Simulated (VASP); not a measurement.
These are LDA (Ceperley-Alder, Perdew-Zunger), VASP's LDA PAW potentials (set 64) (plane waves; VASP) values and carry that method's errors.

VASP ran on this input.

**INCAR**
```
LREAL = .FALSE.
ALGO = Normal
ISIF = 2   # forces and stress, cell fixed
PREC = Accurate
ISMEAR = 0
LCHARG = .FALSE.
LMAXMIX = 6
LWAVE = .FALSE.
NELM = 100
LASPH = .TRUE.   # aspherical one-centre terms
ISYM = 0
SIGMA = 0.02   # width (eV)
EDIFF = 1E-6
ENCUT = 300
SYSTEM = PtAs2
```

File KPOINTS:
```
Regular mesh
0
gamma
 3 3 3
```

**POSCAR**
```
PtAs2
1
    6.0297000000     0.0000000000     0.0000000000
    0.0000000000     6.0297000000     0.0000000000
    0.0000000000     0.0000000000     6.0297000000
As Pt
8 4
Direct
  0.6170000000   0.8830000000   0.1170000000
  0.1170000000   0.6170000000   0.8830000000
  0.6170000000   0.6170000000   0.6170000000
  0.3830000000   0.3830000000   0.3830000000
  0.8830000000   0.1170000000   0.6170000000
  0.8830000000   0.3830000000   0.1170000000
  0.1170000000   0.8830000000   0.3830000000
  0.3830000000   0.1170000000   0.8830000000
  0.0000000000   0.5000000000   0.5000000000
  0.5000000000   0.0000000000   0.5000000000
  0.0000000000   0.0000000000   0.0000000000
  0.5000000000   0.5000000000   0.0000000000
```

POTCAR, in this order: As Pt (LDA.64 set). Program: vasp_std.

The run wrote:

**OSZICAR**
```
       N       E                     dE             d eps       ncg     rms          rms(c)
DAV:   1     0.284109548941E+03    0.28411E+03   -0.25722E+04  1360   0.943E+02
DAV:   2    -0.647132291931E+02   -0.34882E+03   -0.33355E+03  1648   0.213E+02
DAV:   3    -0.828935938870E+02   -0.18180E+02   -0.17872E+02  1616   0.478E+01
DAV:   4    -0.832770016109E+02   -0.38341E+00   -0.38182E+00  1624   0.705E+00
DAV:   5    -0.832886020269E+02   -0.11600E-01   -0.11593E-01  1656   0.111E+00    0.218E+01
DAV:   6    -0.804303468077E+02    0.28583E+01   -0.22343E+01  1568   0.252E+01    0.915E+00
DAV:   7    -0.798254224058E+02    0.60492E+00   -0.35951E+00  1520   0.106E+01    0.504E+00
DAV:   8    -0.796985060562E+02    0.12692E+00   -0.38686E-01  1568   0.221E+00    0.118E+00
DAV:   9    -0.796771333246E+02    0.21373E-01   -0.58312E-02  1600   0.138E+00    0.361E-01
DAV:  10    -0.796771130637E+02    0.20261E-04   -0.59821E-03  1568   0.293E-01    0.107E-01
DAV:  11    -0.796771070996E+02    0.59641E-05   -0.83839E-04  1664   0.139E-01    0.272E-02
DAV:  12    -0.796770902776E+02    0.16822E-04   -0.73944E-05  1568   0.464E-02    0.131E-02
DAV:  13    -0.796770852608E+02    0.50167E-05   -0.37777E-05  1560   0.262E-02    0.393E-03
DAV:  14    -0.796770851356E+02    0.12526E-06   -0.27874E-06  1056   0.888E-03
   1 F= -.79677085E+02 E0= -.79677085E+02  d E =-.437212E-11
```

OUTCAR:
```
------------------------ aborting loop because EDIFF is reached ----------------------------------------
  FORCE on cell =-STRESS in cart. coord.  units (eV):
  Direction    XX          YY          ZZ          XY          YZ          ZX
  --------------------------------------------------------------------------------------
  Total       -8.3313408     -8.3313596     -8.3313577     -0.0000052     -0.0000139      0.0000107
  in kB      -60.8889337    -60.8890708    -60.8890571     -0.0000378     -0.0001015      0.0000782
  external PRESSURE =     -60.8890205 kB  Pullay stress =       0.0000000 kB
  volume of cell :      219.22
      direct lattice vectors                 reciprocal lattice vectors
     6.029700000  0.000000000  0.000000000     0.165845730  0.000000000  0.000000000
     0.000000000  6.029700000  0.000000000     0.000000000  0.165845730  0.000000000
     0.000000000  0.000000000  6.029700000     0.000000000  0.000000000  0.165845730
  FREE ENERGIE OF THE ION-ELECTRON SYSTEM (eV)
  ---------------------------------------------------
  free  energy   TOTEN  =       -79.6770851356 eV

  energy  without entropy=      -79.6770851356  energy(sigma->0) =      -79.67708514
```
(Selected blocks of OUTCAR.)

At this cut-off the stress carries a Pulay error, which pulls relaxed volumes low.

The structure is a typed PtAs2 crystal. The cell was not relaxed at this level. The run is one of a series of settings (ISYM = 0 against the base run), some of them coarse on purpose.
